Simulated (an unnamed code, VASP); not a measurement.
## Cross-check of MoSeS (2H-MoSSe monolayer) between VASP and the unnamed code

Aim: how closely do two programs agree when they are given the same cell, functional and k mesh? The structure shown is the end of the unnamed-code relaxation below.

Main program and level: unnamed code; plane waves, with VASP 6.6.1 beside it; PBE with D3(BJ).

### 1. Set-up

The cell holds 3 atoms: 1 Se, 1 Mo and 1 S. Its edges and angles: a = 3.217 Å, b = 3.217 Å, c = 37.793 Å, α = 90.0°, β = 90.0°, γ = 120.0°. Vacuum lies along c.

### 2. The unnamed code: relaxation, PBE with D3(BJ)

The unnamed code runs on its PAW soft_1 files.

This run makes the geometry at which the two programs are then compared.

Contents of input.yaml:

```yaml
crystal:
  lattice:
    - [3.25, 0.0, 0.0]
    - [-1.625, 2.8145825623, 0.0]
    - [0.0, 0.0, 37.7930713787]
  atoms:
    - { symbol: Se, position: [0.3333333333, 0.6666666667, 0.4551098752] }
    - { symbol: Mo, position: [0.0, 0.0, 0.5029605897] }
    - { symbol: S, position: [0.3333333333, 0.6666666667, 0.5448901248] }
  periodic: [true, true, false]
kpoints:
  mp_grid: { grid: [12, 12, 1] }
hamiltonian:
  xc: pbe
  dispersion: d3bj
  pseudopotentials: { kind: paw, paw: { folder: soft_1 } }
scf:
  occupations: { method: fermi_dirac, width: 0.05 }
  convergence: { dr2_threshold: 1.0e-09 }
relax:
  f_tol: 0.004
  max_steps: 90
  cell: {}
output:
  write_potential: true
  write_density: true
  volumetric_format: npy
```

Launch:

```sh
> dft run input.yaml --threads 2 --pin off --max-ram 3072MiB --backend cpu --events-out ev --progress --plain --runs-dir out
```

Numbers of over 12 decimals in the logs are rounded to 6 here.

The log of the run:

```text
Warning: relax.cell: scf.convergence.dr2_threshold = 1e-9 eV is looser than the 1.67247982531e-10 eV advised for a relaxation that steers and ends on the stress (1e-10 eV for each atom of the cell: 3, times the square of relax.cell.stress_2d_tol = 0.05 N/m over 13.4 Å (the atoms' height at the walk's start and 5 Å past either face), 3.733e-2 GPa, over a crystal's default 0.05). What an SCF threshold leaves in a stress goes as its square root, and in the free energy as the threshold itself, and one threshold admits the most on a small cell: [figures from the program's tests cut] Set scf.convergence.dr2_threshold to 1.67247982531e-10 eV or tighter. [rest of the remark cut]
Engine: dft, x86_64-unknown-linux-gnu
Pseudopotentials: kind: paw
Pseudopotential: Se, paw, valence charge 16, recommended cutoff 420 eV (normal), soft_1/Se.paw
Pseudopotential: Mo, paw, valence charge 14, recommended cutoff 420 eV (normal), soft_1/Mo.paw
Pseudopotential: S, paw, valence charge 6, recommended cutoff 420 eV (normal), soft_1/S.paw
Functional definition: PBE
  parameter kappa = 0.804
  parameter beta = 0.066725
  exchange = pbe_x(kappa = kappa, mu = beta*pi^2/3)
  correlation = pbe_c(beta = beta)
Crystal: 3 atoms, lattice volume = 345.708 Å³
Basis set: ecut = 420 eV, 6895 PW (Γ), exchange–correlation on 48×48×512 points (8 copies of the dense FFT grid, shifted against one another)
Bands: 22, of which v1, the nominal top of the filled ones, is band 18 counted from 1 (17 counted from 0)
Symmetry: 6 space group operations
Space group: P3m1 (ITA 156), of the structure as read, at distance tolerance 7.0e-5 Å
k-points: 19 of 144 (time reversal used)
Non-local potential: Se, projectors of the file, l = 0: 2, l = 1: 2, l = 2: 3, l = 3: 1
Non-local potential: Mo, projectors of the file, l = 0: 3, l = 1: 2, l = 2: 2, l = 3: 1
Non-local potential: S, projectors of the file, l = 0: 2, l = 1: 2, l = 2: 1
PAW form: soft (Blöchl's): semilocal exchange-correlation on the pseudo side does not see the compensation charge
PAW one-centre angular grid: Se, 590 points (default); XC on 64 Gauss nodes
PAW one-centre angular grid: Mo, 590 points (default); XC on 64 Gauss nodes
PAW one-centre angular grid: S, 110 points (default); XC on 64 Gauss nodes
Initial density: superposition of atomic densities (neutral atoms: chi_scale 0, normalization atom)
Initial wavefunctions: pseudopotential atomic-orbital guess
Functional: x = pbe(κ = 0.804, μ = 0.219515), c = pbe(β = 0.066725)
SCF iter   1: F=—  HF=-11331.768029 eV  |F-HF|=—  |Δ(HF+E_count)|=         —  Δρ=3.35e-2  dr2=6.53e0  ethr=3.10e-3  ⟨swp⟩=17.0  Hψ=3760  notcnv=0
preconditioner: auto → Resta (q_TF=auto, 1.871 Å⁻¹)  ε∞=2.0  [insulator: Δε(μ)=1.384 eV  Ē_g=8.319 eV  σ=0.050 eV  W_gap=1.00  n_scr=22 (ndim 8)  ℏωp=8.5 eV  f_vac=0.801  D(μ)=0.00/eV (n_scr^D=0)  ε∞_Penn≈2.0  vacuum switching on, ρ_ref=5.0e-3 e/Å³]
SCF iter   2: F=—  HF=-11331.875128 eV  |F-HF|=—  |Δ(HF+E_count)|=   1.07e-1  Δρ=3.41e-2  dr2=1.33e1  ethr=3.10e-3  ⟨swp⟩=4.9  Hψ=1397  notcnv=0
SCF iter   3: F=—  HF=-11330.449313 eV  |F-HF|=—  |Δ(HF+E_count)|=    1.43e0  Δρ=9.09e-3  dr2=2.59e-1  ethr=3.10e-3  ⟨swp⟩=4.5  Hψ=1079  notcnv=0
SCF iter   4: F=—  HF=-11330.420585 eV  |F-HF|=—  |Δ(HF+E_count)|=   2.87e-2  Δρ=4.19e-3  dr2=3.20e-1  ethr=7.20e-4  ⟨swp⟩=3.9  Hψ=1004  notcnv=0
SCF iter   5: F=—  HF=-11330.402531 eV  |F-HF|=—  |Δ(HF+E_count)|=   1.81e-2  Δρ=2.58e-3  dr2=7.62e-2  ethr=7.20e-4  ⟨swp⟩=2.7  Hψ=605  notcnv=0
SCF iter   6: F=—  HF=-11330.395677 eV  |F-HF|=—  |Δ(HF+E_count)|=   6.85e-3  Δρ=8.57e-4  dr2=4.21e-3  ethr=2.12e-4  ⟨swp⟩=2.5  Hψ=649  notcnv=0
SCF iter   7: F=—  HF=-11330.396064 eV  |F-HF|=—  |Δ(HF+E_count)|=   3.87e-4  Δρ=3.45e-4  dr2=4.88e-4  ethr=1.17e-5  ⟨swp⟩=3.1  Hψ=846  notcnv=0
SCF iter   8: F=—  HF=-11330.395970 eV  |F-HF|=—  |Δ(HF+E_count)|=   9.41e-5  Δρ=1.21e-4  dr2=7.55e-5  ethr=1.36e-6  ⟨swp⟩=3.4  Hψ=872  notcnv=0
SCF iter   9: F=—  HF=-11330.395947 eV  |F-HF|=—  |Δ(HF+E_count)|=   2.34e-5  Δρ=4.89e-5  dr2=1.36e-5  ethr=2.10e-7  ⟨swp⟩=2.3  Hψ=683  notcnv=0
SCF iter  10: F=—  HF=-11330.395943 eV  |F-HF|=—  |Δ(HF+E_count)|=   3.86e-6  Δρ=1.72e-5  dr2=1.49e-6  ethr=3.78e-8  ⟨swp⟩=2.6  Hψ=673  notcnv=0
SCF iter  11: F=—  HF=-11330.395941 eV  |F-HF|=—  |Δ(HF+E_count)|=   1.94e-6  Δρ=1.84e-6  dr2=1.38e-8  ethr=4.14e-9  ⟨swp⟩=3.5  Hψ=900  notcnv=0
[...]
SCF 5 converged in 7 iterations: F = -11330.529600 eV  dr2 = 3.86e-10
relax step   5: F+E_penalty+E_count = -11330.52959997 eV  Δ(F+E_penalty+E_count) = -7.866e-5 eV  max|allowed force component| = 5.356e-3 eV/Å  Δτ_max = 0.0025 Å  P = -0.012 N/m  Ω = 338.760 Å³  energy of the carried Pulay correction = +1.642e-4 eV  fix = [c, alpha, beta]  reactions: c +0.000 N/m  (7 SCF iters, accepted)
[...]
relax step   6: F+E_penalty+E_count = -11330.52960155 eV  Δ(F+E_penalty+E_count) = -1.577e-6 eV  max|allowed force component| = 1.495e-4 eV/Å  Δτ_max = 0.0003 Å  P = -0.000 N/m  Ω = 338.747 Å³  energy of the carried Pulay correction = +1.645e-4 eV  fix = [c, alpha, beta]  reactions: c +0.000 N/m  (6 SCF iters, accepted)
[...]
relax step   7: F+E_penalty+E_count = -11330.52941191 eV  Δ(F+E_penalty+E_count) = +1.896e-4 eV  max|allowed force component| = 1.616e-4 eV/Å  Δτ_max = 0.0000 Å  P = +0.002 N/m  Ω = 338.747 Å³  fix = [c, alpha, beta]  reactions: c +0.000 N/m  stress off target by 1.88e-3 N/m on what of the cell is left free  SCF on the basis re-selected at this cell (its energy is not comparable with the rows above)  (5 SCF iters)
basis re-selected at this cell: Δ(F+E_penalty+E_count) = +1.896e-4 eV, ΔP = +0.002 N/m vs the last step (what re-selecting the basis moved, of the pressure what is left beyond the Pulay correction that the steps carried, after the strain that the cell walked since its last selection, with what the two solves' SCF thresholds leave and, on support functions, any second-order correction that the steps lacked; it is no m [...]
WARN: The output density's exchange-correlation potential varies sharply where the density is thin. Do not read a vacuum level from v_tot or v_xc, or from such a field of the output density. On a cell that repeats whose density bears no net charge and no dipole along the vacuum's axis use v_es (v_loc + v_h of the components); under efield.dipole_correction with no amplitude use v_es + v_field, which holds any externa [...]
SCF converged after 5 iterations
Free energy (F): -11330.529412 eV
Harris-Foulkes:  -11330.529412 eV  (|F-HF|=6.73e-10)
Internal energy: -11330.529412 eV  (E = F + TS)
E sigma→0 (E₀):  -11330.529412 eV
Fermi energy:    -4.794265 eV
--- Per-component energies (eV) ---
  E_band       = -1096.582206
  E_kinetic    = 639.389729
  E_local      = -107780.195476  (includes V_loc(G=0)·N_el)
  E_nonlocal   = -171.648531
  E_hartree    = 53483.207877
  E_xc         = -350.801526
  E_vxc        = -393.579777  (∫ρ·V_xc dr)
  E_paw        = -5950.170785  (= ΣΔE_a)
  E_vpaw       = -356.962849  (= ΣTr[D̂ρ^β])
  E_aug_tail   = -0.000321  (compensation charges beyond the density's cutoff)
  E_ewald      = 48800.689871
  E_disp       = -1.000250  (pairwise vdW)
  E_smearing   = -0.000000  (= −TS)
  E_closure    = 0.000000  (closes the sum)
  Σ components = -11330.529412   (vs F -11330.529412, Δ=0.00e0)
--- Forces (eV/Å), atoms counted from 1 ---
  atom   1  Se     0.00000000    -0.00000000    -0.00016099
  atom   2  Mo    -0.00000000     0.00000000     0.00014752
  atom   3  S      0.00000000    -0.00000000     0.00001530
  max |Σ_I F_I| component: 1.83e-6 eV/Å
--- 2D stress c σ (N/m, compression-positive) ---
        0.001884       0.000000       0.000000
        0.000000       0.001884       0.000000
        0.000000       0.000000       0.000000
  P = ½ c Tr σ = 0.0019 N/m
--- Band table (eV; the first three rows and the last of 19) ---
  k-point 0: bands = [... 14 lower, -7.6119, -6.7579, -6.7579, -5.7051, -2.7310, -2.7310, -2.3967, -2.3967]
  k-point 1: bands = [... 14 lower, -7.7965, -6.8958, -6.6985, -5.7305, -2.9159, -2.8035, -2.6504, -2.4540]
  k-point 2: bands = [... 14 lower, -7.8203, -7.1266, -6.7660, -5.9136, -3.4738, -2.9970, -2.9031, -2.1593]
  k-point 18: bands = [... 14 lower, -9.0793, -8.5583, -7.7734, -5.6177, -3.9460, -2.8067, -2.2308, -0.8730]
  the weakly bound empty levels are not read free of the cell's end (no_gap_told)
--- Relaxed structure (6 steps of the walk, 5 accepted, 1 SCFs on fresh bases) ---
  F+E_penalty+E_count = -11330.52941191 eV   max|allowed force component| = 1.616e-4 eV/Å   (the final SCF, on the basis selected at the relaxed cell)
  cell:  # Å, volume = 338.7468 Å³
    - [3.217112, 0.0, 0.0]
    - [-1.608556, 2.786101, 0.0]
    - [0.0, 0.0, 37.7930713787]
  atoms:
    - { symbol: Se, position: [0.333333, 0.666667, 0.457310] }
    - { symbol: Mo, position: [0, -3.700743415524894e-17, 0.502535] }
    - { symbol: S, position: [0.333333, 0.666667, 0.543115] }
```

It took 36 s on 2 threads of Intel Xeon Platinum 8559C (Emerald Rapids), shared host; peak memory 0.61 GiB.

In the SCF lines HF is the Harris–Foulkes energy and dr2 the Hartree energy of the density residual, in eV; the loop may stop once dr2 is under the threshold and the program's other checks hold. Hψ counts applications of the Hamiltonian.

### 3. VASP: single point, PBE with D3(BJ)

The same cell, functional, mesh and smearing now go to VASP, with its own data sets.

Lines of VASP's logs that name or quote its potential files are left out.

Contents of INCAR:

```
SYSTEM = MoSeS
PREC = Accurate
ENCUT = 400
EDIFF = 1E-06
NELM = 120
ISMEAR = -1
SIGMA = 0.05
LREAL = .FALSE.
ALGO = Normal
GGA = PE
IVDW = 12
NBANDS = 19
LASPH = .TRUE.
LORBIT = 11
LWAVE = .FALSE.
LCHARG = .FALSE.
ISIF = 2
LDIPOL = .TRUE.
IDIPOL = 3
DIPOL = 0.5 0.5 0.501
LVHAR = .TRUE.
GGA_COMPAT = .FALSE.
EFERMI = MIDGAP
NELMDL = -8
```

Contents of POSCAR:

```
MoSeS
1.0
    3.2171122345      0.0000000000      0.0000000000
   -1.6085561172      2.7861009219      0.0000000000
    0.0000000000      0.0000000000     37.7930713787
Se Mo S
1 1 1
Direct
    0.3333333333      0.6666666667      0.4573097044
    0.0000000000      0.0000000000      0.5025354014
    0.3333333333      0.6666666667      0.5431154839
```

Contents of KPOINTS:

```
Automatic mesh
0
Gamma
12 12 1
0 0 0
```

PAW data sets: Se, Mo_sv and S (PBE family, release 64).

Launch:

```sh
> mpirun -np 1 vasp_std
```

The log of the run:

```text
[banner, memory and clock lines left out]
running    1 mpi-ranks, on    1 nodes
 distrk:  each k-point on    1 cores,    1 groups
 distr:  one band on    1 cores,    1 groups

 POSCAR found type information on POSCAR SeMoS
 POSCAR found :  3 types and       3 ions
 LDA part: xc-table for (Slater+PW92), standard interpolation
 POSCAR, INCAR and KPOINTS ok, starting setup
 FFT: planning ... GRIDC
 FFT: planning ... GRID_SOFT
 FFT: planning ... GRID
 WAVECAR not read
 entering main loop
       N       E                     dE             d eps       ncg     rms          rms(c)
DAV:   1     0.139443018115E+03    0.13944E+03   -0.11304E+04  1026   0.804E+02
DAV:   2    -0.887666240242E+01   -0.14832E+03   -0.14378E+03  1037   0.189E+02
DAV:   3    -0.219952068157E+02   -0.13119E+02   -0.13074E+02  1042   0.540E+01
DAV:   4    -0.221379145516E+02   -0.14271E+00   -0.14232E+00   938   0.630E+00
DAV:   5    -0.221408200351E+02   -0.29055E-02   -0.29002E-02   983   0.871E-01
DAV:   6    -0.221409117677E+02   -0.91733E-04   -0.91695E-04   946   0.141E-01
DAV:   7    -0.221409158982E+02   -0.41305E-05   -0.41305E-05   967   0.272E-02
DAV:   8    -0.221409161215E+02   -0.22339E-06   -0.22327E-06   938   0.580E-03    0.209E+01
DAV:   9    -0.212579177542E+02    0.88300E+00   -0.95018E+00   775   0.190E+01    0.739E+00
DAV:  10    -0.211200917254E+02    0.13783E+00   -0.56844E+00   796   0.132E+01    0.552E+00
DAV:  11    -0.208866813026E+02    0.23341E+00   -0.13927E+00   786   0.687E+00    0.128E+00
DAV:  12    -0.208825502988E+02    0.41310E-02   -0.63850E-02   899   0.162E+00    0.650E-01
DAV:  13    -0.208797326897E+02    0.28176E-02   -0.13187E-02   903   0.809E-01    0.265E-01
DAV:  14    -0.208792736722E+02    0.45902E-03   -0.30989E-03   910   0.342E-01    0.720E-02
[...]
DAV:  21    -0.208794517386E+02   -0.38280E-04   -0.10102E-06   764   0.443E-03    0.177E-03
DAV:  22    -0.208794925742E+02   -0.40836E-04   -0.15034E-06   748   0.429E-03    0.175E-03
DAV:  23    -0.208795027705E+02   -0.10196E-04   -0.29486E-07   724   0.154E-03    0.133E-03
DAV:  24    -0.208795140498E+02   -0.11279E-04   -0.31709E-07   596   0.212E-03    0.514E-04
DAV:  25    -0.208795180787E+02   -0.40288E-05   -0.84934E-08   610   0.885E-04    0.303E-04
DAV:  26    -0.208795192228E+02   -0.11441E-05   -0.77481E-09   472   0.448E-04    0.289E-04
DAV:  27    -0.208795210408E+02   -0.18180E-05   -0.54212E-08   574   0.523E-04    0.794E-05
DAV:  28    -0.208795212101E+02   -0.16927E-06   -0.73515E-10   487   0.168E-04
   1 F= -.21879835E+02 E0= -.21879835E+02  d E =-.621458E-08
```

OUTCAR, selected parts (step 3):

```text
ion  position               nearest neighbor table
   1  0.333  0.667  0.457-   2 2.52   2 2.52   2 2.52
   2  0.000  0.000  0.503-   3 2.41   3 2.41   3 2.41   1 2.52   1 2.52   1 2.52
   3  0.333  0.667  0.543-   2 2.41   2 2.41   2 2.41

  LATTYP: Found a hexagonal cell.
 ALAT       =     3.2171122345
 C/A-ratio  =    11.7475141133

 Subroutine GETGRP returns: Found  6 space group operations
 (whereof  6 operations were pure point group operations)

The static configuration has the point symmetry C_3v.

 Found     19 irreducible k-points:

   k-points           NKPTS =     19   k-points in BZ     NKDIM =     19   number of bands    NBANDS=     19

   dimension x,y,z NGX =    24 NGY =   24 NGZ =  250
   dimension x,y,z NGXF=    48 NGYF=   48 NGZF=  500

   ENCUT  =  400.0 eV  29.40 Ry    5.42 a.u.   5.25  5.25 61.63*2*pi/ulx,y,z

   NELECT =      26.0000    total number of electrons

 k-points in reciprocal lattice and weights: Automatic mesh
   0.00000000  0.00000000  0.00000000       0.007
   0.08333333  0.00000000  0.00000000       0.042
   0.16666667  0.00000000  0.00000000       0.042
   0.25000000  0.00000000  0.00000000       0.042
   0.33333333  0.00000000  0.00000000       0.042
   0.41666667  0.00000000  0.00000000       0.042
   0.50000000  0.00000000  0.00000000       0.021
   0.08333333  0.08333333  0.00000000       0.042
   0.16666667  0.08333333  0.00000000       0.083
[...]
0.33333333  0.25000000  0.00000000       0.083
   0.33333333  0.33333333  0.00000000       0.014

 dipolmoment           0.000000      0.000000      0.036413 electrons x Angstroem

 average (electrostatic) potential at core
       1 -61.6947       2 -85.1208       3 -94.8268

 E-fermi :  -2.7605

 k-point     1 :       0.0000    0.0000    0.0000
  band No.  band energies     occupation
    ...
      9      -6.0063      2.00000
     10      -5.5780      2.00000
     11      -4.7260      2.00000
     12      -4.7260      2.00000
     13      -3.6777      2.00000
     14      -0.7017      0.00000
     15      -0.7017      0.00000
     16      -0.3570      0.00000
     17      -0.3570      0.00000
     18       1.1418      0.00000
    ...

 k-point     2 :       0.0833    0.0000    0.0000
  band No.  band energies     occupation
    ...
      9      -5.9264      2.00000
     10      -5.7661      2.00000
     11      -4.8640      2.00000
     12      -4.6645      2.00000
     13      -3.7038      2.00000
     14      -0.8824      0.00000
     15      -0.7677      0.00000
     16      -0.6218      0.00000
     17      -0.4133      0.00000
     18       1.3188      0.00000
    ...

 k-point     3 :       0.1667    0.0000    0.0000
  band No.  band energies     occupation
    ...
      9      -6.2853      2.00000
     10      -5.7881      2.00000
     11      -5.0949      2.00000
     12      -4.7307      2.00000
     13      -3.8882      2.00000
     14      -1.4366      0.00000
     15      -0.9634      0.00000
     16      -0.8693      0.00000
     17      -0.1235      0.00000
     18       1.7322      0.00000
    ...

 Edisp (eV)   -1.00031

  Total      -0.07230    -0.07230    -0.06359    -0.00000     0.00000    -0.00000
  in kB      -0.34198    -0.34198    -0.30077    -0.00000     0.00000    -0.00000
  external pressure =       -0.33 kB  Pullay stress =        0.00 kB

  energy-cutoff  :      400.00
  volume of cell :      338.75
      direct lattice vectors                 reciprocal lattice vectors
     3.217112235  0.000000000  0.000000000     0.310837772  0.179462271  0.000000000
    -1.608556117  2.786100922  0.000000000     0.000000000  0.358924543  0.000000000
     0.000000000  0.000000000 37.793071379     0.000000000  0.000000000  0.026459876

 POSITION                                       TOTAL-FORCE (eV/Angst)
 -----------------------------------------------------------------------------------
     -0.00000      1.85740     17.28314         0.000000     -0.000000     -0.040248
      0.00000      0.00000     18.99236         0.000000     -0.000000      0.045902
     -0.00000      1.85740     20.52600        -0.000000      0.000000     -0.005653
 -----------------------------------------------------------------------------------
    total drift:                                0.000000     -0.000000     -0.001000

  FREE ENERGIE OF THE ION-ELECTRON SYSTEM (eV)
  ---------------------------------------------------
  free  energy   TOTEN  =       -21.8798352090 eV

  energy  without entropy=      -21.8798352027  energy(sigma->0) =      -21.87983521

 vacuum level on the upper side and lower side of the slab         2.389         1.654

 total charge
# of ion       s       p       d       tot
------------------------------------------
    1        1.480   2.337   0.065   3.882
    2        2.282   6.205   3.949  12.437
    3        1.361   2.337   0.000   3.699
--------------------------------------------------
tot          5.124  10.880   4.014  20.017

[... 3 further parts left out ...]
```

This run has no spin polarisation, so a moment on Mo, if there is one, isn't seen.

### 4. Differences

Known differences besides the potentials themselves: the unnamed code cuts the interaction across the vacuum, VASP repeats the sheet with a dipole correction (LDIPOL); the data sets hold 36 valence electrons in the unnamed code (on its PAW soft_1 files) and 26 in VASP; the cutoff is 420 eV in the unnamed code and 400 eV in VASP. Total energies have different zeros and are not compared.

Both answers:

```csv
quantity,unnamed code,VASP,difference
gap on the k mesh (eV),1.672,1.673,-0.002
```

Forces (eV/Å; atoms numbered as in POSCAR):

```csv
atom,"unnamed code x, y, z","VASP x, y, z"
Se1,"0.000, 0.000, 0.000","0.000, 0.000, -0.040"
Mo2,"0.000, 0.000, 0.000","0.000, 0.000, 0.046"
S3,"0.000, 0.000, 0.000","0.000, 0.000, -0.006"
```

The forces differ by 20 meV/Å r.m.s., where the r.m.s. force is 0.000 eV/Å in the unnamed code and 0.020 eV/Å in VASP: the atoms lie near their places of rest in the unnamed code, so a percentage would say little (all taken over all components). A gap on the mesh is an upper bound, since the band edges may lie between its points. Where the cell holds vacuum, a pressure given here is an average over it and none of the material.

### 5. Results

```
r.m.s. force difference (single point, PBE with D3(BJ)) : 20 meV/Å
```

**Reading.** The r.m.s. force difference is 20 meV/Å (single point, PBE with D3(BJ)), beyond the 12 meV/Å picked in this series as the mark of a large difference. The data sets hold unlike numbers of valence electrons (36 in the unnamed code and 26 in VASP), so part of the differences may come from the potentials. What causes the difference of the single point, PBE with D3(BJ) pair stays open here. How closely two codes agree says nothing of how well the functional describes the real material.

[Lines on the potential files, build, host, timing and source positions are cut from VASP's logs without a mark.]

[Logs are printed without paths, hosts, clocks, repeated set-up lines and the standing remarks that a program may print on its own settings, such as how far it seeks lower states.]

[Hosts, paths, dates, database ids (printed as entryN), source tags and the programs' standing remarks are cut or masked in the printed files.]

[VASP runs that did not converge can be left out without a line of their own.]
